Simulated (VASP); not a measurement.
Here is the system:

```
BeZn3Se4
1.0
    0.00000     2.75743     2.75743
    2.75743     0.00000     2.75743
   11.04455    11.04455    -0.01481
Zn Se Be
3 4 1
Cartesian
 10.97582  10.97582   0.05392
  2.75750   2.75750  -0.00007
  8.33667   8.33667   5.45050
  1.35643   1.35643   1.40100
  4.17914   4.17914   1.33573
  7.00137   7.00137   1.27093
  9.56781   9.56781   1.46193
  8.27944   8.27944  -0.00713
```

Level of theory: PBEsol GGA, VASP's PBE PAW potentials (set 64) (plane waves; VASP). Settings: 400 eV cut-off, 8×8×2 Γ-centred mesh, tetrahedra with Blöchl corrections, potentials Zn Se Be.

The cores are frozen, which limits the accuracy of field gradients.

Q: Give the principal components of the electric field gradient (V/Å²) and the asymmetry η at each nucleus.

A: 
```tsv
atom	Vxx	Vyy	Vzz	η
Zn1	1.0	1.0	-2.0	0.00
Zn2	-0.3	-0.3	0.6	0.02
Zn3	-0.5	-0.5	1.0	0.00
Se4	-14.9	-14.9	29.9	0.00
Se5	-14.4	-14.4	28.8	0.00
Se6	3.9	3.9	-7.9	0.00
Se7	11.8	11.8	-23.6	0.00
Be8	0.5	0.5	-1.0	0.00
```

The structure was generated: BeZn3Se4 was put into an ordered model structure (R3m), which need not be its known phase. It was relaxed first.
